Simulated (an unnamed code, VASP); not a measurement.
# Y2InPb2N (Y/InN/Pb) in two plane-wave programs, part 2 of 2

Aim: how closely do two programs agree when they are given the same cell, functional and k mesh?  The structure shown is the end of the VASP relaxation below.

VASP 6.6.1 and the unnamed code.

So far: Starting point; VASP: relaxation, PBE.

### 3. The unnamed code: single point, PBE

Level of this step: the unnamed code beside VASP: Kohn-Sham DFT, plane waves, PBE (unnamed code).

The unnamed code runs on its default PAW (the set named soft_2) files.

The same cell, functional, mesh and smearing now go to the unnamed code, which takes its cutoff from its data sets.

File input.yaml:

```yaml
crystal:
  lattice:
    - [3.66, 0.0, 0.0]
    - [-1.83, 3.16965298, 0.0]
    - [0.0, 0.0, 41.28062314]
  atoms:
    - { symbol: "Y", position: [0.0, 0.0, 0.19713397] }
    - { symbol: "Y", position: [0.33333333, 0.66666667, 0.26386401] }
    - { symbol: "Y", position: [0.0, 0.0, 0.33229218] }
    - { symbol: "Y", position: [0.33333333, 0.66666667, 0.40216536] }
    - { symbol: "N", position: [0.33333333, 0.66666667, 0.45443237] }
    - { symbol: "N", position: [0.66666667, 0.33333333, 0.52530881] }
    - { symbol: In, position: [0.66666667, 0.33333333, 0.47223919] }
    - { symbol: In, position: [0.33333333, 0.66666667, 0.54373836] }
    - { symbol: Pb, position: [0.66666667, 0.33333333, 0.60818724] }
    - { symbol: Pb, position: [0.0, 0.0, 0.67534394] }
    - { symbol: Pb, position: [0.33333333, 0.66666667, 0.74404175] }
    - { symbol: Pb, position: [0.66666667, 0.33333333, 0.80886615] }
hamiltonian:
  xc: pbe
  pseudopotentials: { kind: paw }
kpoints:
  mp_grid: { grid: [8, 8, 1] }
scf:
  occupations: { method: fermi_dirac, width: 0.1 }
  n_extra_bands: 7
efield:
  axis: 3
  dipole_correction: true
  ramp_width: 0.04
output:
  forces: true
  eigenvalues: true
```

On the command line:

```
$ dft run input.yaml --threads 4 --pin off --max-ram 9216MiB --backend cpu --events-out ev --progress --plain --runs-dir out
```

Numbers of over 12 decimals in the logs are rounded to 6 here.

What it wrote:

```text
scf.n_extra_bands = 7 over 68 filled bands (N_el = 136.0): the run solves 75 bands
Engine: dft, aarch64-unknown-linux-gnu
Pseudopotentials: kind: paw
Pseudopotential: Y, paw, valence charge 11, recommended cutoff 420 eV (normal), Y.paw
Pseudopotential: N, paw, valence charge 5, recommended cutoff 420 eV (normal), N.paw
Pseudopotential: In, paw, valence charge 13, recommended cutoff 420 eV (normal), In.paw
Pseudopotential: Pb, paw, valence charge 14, recommended cutoff 420 eV (normal), Pb.paw
Functional definition: PBE
  parameter kappa = 0.804
  parameter beta = 0.066725
  exchange = pbe_x(kappa = kappa, mu = beta*pi^2/3)
  correlation = pbe_c(beta = beta)
Crystal: 12 atoms, lattice volume = 478.894 Å³
Basis set: ecut = 420 eV, 9281 PW (Γ), exchange–correlation on 50×50×576 points (8 copies of the dense FFT grid, shifted against one another)
Bands: 75, of which v1, the nominal top of the filled ones, is band 68 counted from 1 (67 counted from 0)
Symmetry: 6 space group operations
Space group: P3m1 (ITA 156), of the structure as read, at distance tolerance 7.8e-5 Å
k-points: 10 of 64 (time reversal used)
Non-local potential: Y, projectors of the file, l = 0: 3, l = 1: 2, l = 2: 2, l = 3: 1
Non-local potential: N, projectors of the file, l = 0: 2, l = 1: 2, l = 2: 1
Non-local potential: In, projectors of the file, l = 0: 2, l = 1: 2, l = 2: 2, l = 3: 2
Non-local potential: Pb, projectors of the file, l = 0: 2, l = 1: 2, l = 2: 2, l = 3: 2
PAW form: soft (Blöchl's): semilocal exchange-correlation on the pseudo side does not see the compensation charge
PAW one-centre angular grid: Y, 590 points (default); XC on 64 Gauss nodes
PAW one-centre angular grid: N, 110 points (default); XC on 64 Gauss nodes
PAW one-centre angular grid: In, 590 points (default); XC on 64 Gauss nodes
PAW one-centre angular grid: Pb, 590 points (default); XC on 64 Gauss nodes
Initial density: superposition of atomic densities (neutral atoms: chi_scale 0, normalization atom), corrected by the library's trained network
Initial wavefunctions: pseudopotential atomic-orbital guess
Functional: x = pbe(κ = 0.804, μ = 0.219515), c = pbe(β = 0.066725)
SCF iter   1: F=—  HF=-74983.606862 eV  |F-HF|=—  |Δ(HF+E_count)|=         —  Δρ=1.03e-2  dr2=1.30e2  ethr=1.77e-3  p=0.011 e·Å  D=4.04e-3 V/Å  ΔV_dip=-0.17 eV  dr2_dipole=1.52e2  V_vac-E_F(+/−)=3.11/3.28 eV  ⟨swp⟩=7.0  Hψ=2947  notcnv=0
efield: sawtooth ramp at fractional position 0.9830 (placed from the atoms, in the widest stretch of the axis that holds none; the zero of the levels goes with the place), width 0.0400; the density the first Hamiltonian is built on has a dipole p = 0.011 e·Å; the dipole correction subtracts the counter field D = 4.04e-3 V/Å, which shifts the + side's vacuum level by -0.17 eV against the − side's; the planar-averaged density in the ramp window peaks in size at 1.1e-4 e/Å³
preconditioner: auto → LDOS  [metal: Δε(μ)=0.065 eV  Ē_g=12.399 eV  σ=0.100 eV  W_gap=0.16  n_scr=106 (ndim 8)  ℏωp=17.3 eV  f_vac=0.294  D(μ)=10.49/eV (n_scr^D=44)  β→1.0]
SCF iter   2: F=—  HF=-74983.005032 eV  |F-HF|=—  |Δ(HF+E_count)|=   6.02e-1  Δρ=2.02e-3  dr2=5.35e-1  ethr=1.77e-3  p=-0.024 e·Å  D=-9.17e-3 V/Å  ΔV_dip=0.38 eV  dr2_dipole=3.64e-1  V_vac-E_F(+/−)=3.63/3.25 eV  ⟨swp⟩=1.6  Hψ=928  notcnv=0
SCF iter   3: F=—  HF=-74982.997323 eV  |F-HF|=—  |Δ(HF+E_count)|=   7.71e-3  Δρ=1.61e-3  dr2=3.20e-2  ethr=3.94e-4  p=-0.024 e·Å  D=-9.05e-3 V/Å  ΔV_dip=0.37 eV  dr2_dipole=2.19e-4  V_vac-E_F(+/−)=3.68/3.30 eV  ⟨swp⟩=1.9  Hψ=812  notcnv=0
SCF iter   4: F=—  HF=-74982.992850 eV  |F-HF|=—  |Δ(HF+E_count)|=   4.47e-3  Δρ=5.01e-4  dr2=2.14e-3  ethr=2.35e-5  p=-0.023 e·Å  D=-8.69e-3 V/Å  ΔV_dip=0.36 eV  dr2_dipole=5.78e-5  V_vac-E_F(+/−)=3.67/3.32 eV  ⟨swp⟩=2.0  Hψ=1365  notcnv=0
SCF iter   5: F=—  HF=-74982.992486 eV  |F-HF|=—  |Δ(HF+E_count)|=   3.64e-4  Δρ=1.44e-4  dr2=2.22e-4  ethr=1.58e-6  p=-0.022 e·Å  D=-8.40e-3 V/Å  ΔV_dip=0.35 eV  dr2_dipole=1.05e-4  V_vac-E_F(+/−)=3.68/3.33 eV  ⟨swp⟩=2.3  Hψ=1093  notcnv=0
SCF iter   6: F=—  HF=-74982.992464 eV  |F-HF|=—  |Δ(HF+E_count)|=   2.12e-5  Δρ=4.58e-5  dr2=4.18e-5  ethr=1.63e-7  p=-0.022 e·Å  D=-8.16e-3 V/Å  ΔV_dip=0.34 eV  dr2_dipole=2.70e-5  V_vac-E_F(+/−)=3.68/3.34 eV  ⟨swp⟩=2.2  Hψ=1376  notcnv=0
SCF iter   7: F=—  HF=-74982.992811 eV  |F-HF|=—  |Δ(HF+E_count)|=   3.46e-4  Δρ=1.72e-5  dr2=6.81e-6  ethr=3.07e-8  p=-0.021 e·Å  D=-7.90e-3 V/Å  ΔV_dip=0.33 eV  dr2_dipole=1.59e-7  V_vac-E_F(+/−)=3.68/3.35 eV  ⟨swp⟩=2.2  Hψ=1222  notcnv=0
SCF iter   8: F=—  HF=-74982.992811 eV  |F-HF|=—  |Δ(HF+E_count)|=   3.76e-7  Δρ=9.96e-6  dr2=2.37e-6  ethr=5.01e-9  p=-0.021 e·Å  D=-7.75e-3 V/Å  ΔV_dip=0.32 eV  dr2_dipole=5.03e-7  V_vac-E_F(+/−)=3.68/3.36 eV  ⟨swp⟩=2.3  Hψ=1229  notcnv=0
SCF iter   9: F=—  HF=-74982.992811 eV  |F-HF|=—  |Δ(HF+E_count)|=   4.76e-8  Δρ=3.81e-6  dr2=5.19e-7  ethr=1.75e-9  p=-0.020 e·Å  D=-7.68e-3 V/Å  ΔV_dip=0.32 eV  dr2_dipole=2.58e-7  V_vac-E_F(+/−)=3.68/3.36 eV  ⟨swp⟩=2.1  Hψ=1103  notcnv=0
SCF iter  10: F=-74982.992811 eV  HF=-74982.992811 eV  |F-HF|=8.18e-8  |Δ(HF+E_count)|=   4.95e-8  Δρ=1.71e-6  dr2=8.08e-8  ethr=7.35e-11  p=-0.020 e·Å  D=-7.65e-3 V/Å  ΔV_dip=0.32 eV  dr2_dipole=1.78e-8  V_vac-E_F(+/−)=3.68/3.36 eV  ⟨swp⟩=6.3  Hψ=3745  notcnv=0
SCF 1 converged in 10 iterations: F = -74982.992811 eV  dr2 = 8.08e-8
  greatest PAW one-centre occupation: 0.994 electrons in one spin orbital (limit 2), on the Y atom at site 2 (counted from 0), in its partial waves of l = 0
SCF converged after 10 iterations
Free energy (F): -74982.992811 eV
Harris-Foulkes:  -74982.992811 eV  (|F-HF|=8.18e-8)
Internal energy: -74982.636391 eV  (E = F + TS)
E sigma→0 (E₀):  -74982.814601 eV
Entropy (-TS):   -0.356420 eV (-29.702 meV/atom)
Fermi energy:    5.606895 eV
Dipole field:    D = -0.007769 V/Å  (p = -0.020560 e·Å, saw-weighted, corrected)
Work function:   Φ+ = 3.6823 eV   Φ− = 3.3615 eV
Levels:          The Fermi level and band energies are counted from a zero that moves with the ramp; work functions are not
--- Per-component energies (eV) ---
  E_band       = -1293.922507
  E_kinetic    = 3111.412966
  E_local      = -133316.925332  (includes V_loc(G=0)·N_el)
  E_nonlocal   = 2427.728543
  E_hartree    = 65176.642148
  E_xc         = -2120.127618
  E_vxc        = -1668.357928  (∫ρ·V_xc dr)
  E_paw        = -61491.041536  (= ΣΔE_a)
  E_vpaw       = -2201.802915  (= ΣTr[D̂ρ^β])
  E_aug_tail   = 0.000430  (compensation charges beyond the density's cutoff)
  E_efield     = 0.000080  (sawtooth field / dipole correction)
  E_vefield    = 0.820683  (∫n·V_field dr)
  E_ewald      = 51229.673927
  E_smearing   = -0.356420  (= −TS)
  E_closure    = 0.000000  (closes the sum)
  Σ components = -74982.992811   (vs F -74982.992811, Δ=0.00e0)
--- Forces (eV/Å), atoms counted from 1 ---
  atom   1  Y      0.00000000    -0.00000000    -0.03427446
  atom   2  Y     -0.00000000     0.00000000    -0.00992243
  atom   3  Y      0.00000000    -0.00000000    -0.00493087
  atom   4  Y     -0.00000000     0.00000000     0.01402382
  atom   5  N      0.00000000    -0.00000000     0.25142679
  atom   6  N      0.00000000     0.00000000    -0.13789994
  atom   7  In     0.00000000     0.00000000     0.00481585
  atom   8  In     0.00000000    -0.00000000    -0.14496424
  atom   9  Pb     0.00000000     0.00000000     0.00613374
  atom  10  Pb     0.00000000    -0.00000000     0.01607023
  atom  11  Pb     0.00000000    -0.00000000     0.00441365
  atom  12  Pb     0.00000000     0.00000000     0.03525044
  max |Σ_I F_I| component: 1.43e-4 eV/Å
--- Band table (eV; the first three rows and the last of 10) ---
  k-point 0: bands = [... 64 lower, 5.3142, 5.7568, 5.8835, 6.5964, 7.0957, 7.1285, 7.1285, 7.2500, ... 3 higher]
  k-point 1: bands = [... 64 lower, 5.7813, 5.7949, 6.1041, 6.3449, 6.7375, 6.7988, 7.0167, 7.1987, ... 3 higher]
  k-point 2: bands = [... 64 lower, 4.9887, 5.5677, 5.6794, 5.7500, 6.0171, 6.1202, 6.3046, 6.4905, ... 3 higher]
  k-point 9: bands = [... 64 lower, 4.7748, 4.7916, 4.9780, 5.0449, 5.1150, 5.1871, 5.5586, 5.7571, ... 3 higher]
```

It took 17 s on 4 threads of Arm Neoverse V1, shared host; peak memory 1.3 GiB; 64 s of CPU time.

### 4. Comparison

Known differences besides the PAW data sets themselves: the data sets hold 136 valence electrons in the unnamed code (default PAW (the set named soft_2) files) and 76 in VASP; the cutoff is 420 eV in the unnamed code and 400 eV in VASP (PREC = Normal); VASP leaves aspherical gradient terms in its spheres out (LASPH is not set), the unnamed code keeps them. Total energies have different zeros and are not compared.

At this near-relaxed geometry the largest component of a force difference is 239 meV/Å.

### 5. What came out

| Property | Result |
| --- | --- |
| r.m.s. force difference (single point, PBE) | 52 meV/Å |

In words: The r.m.s. force difference is 52 meV/Å (single point, PBE), beyond the 12 meV/Å picked in this series as the mark of a large difference. No further run finished for the single point, PBE pair; the unlike valence counts (136 against 76 electrons) are a candidate cause, untested here. 2 further runs on this material are not shown. How closely two codes agree says nothing of how well the functional describes the real material.

[Lines on the potential files, build, host, timing and source positions are cut from VASP's logs without a mark.]

[Logs are printed without paths, hosts, clocks, repeated set-up lines and the standing remarks that a program may print on its own settings, such as how far it seeks lower states.]

[Hosts, paths, dates, database ids (printed as entryN), source tags and the programs' standing remarks are cut or masked in the printed files.]
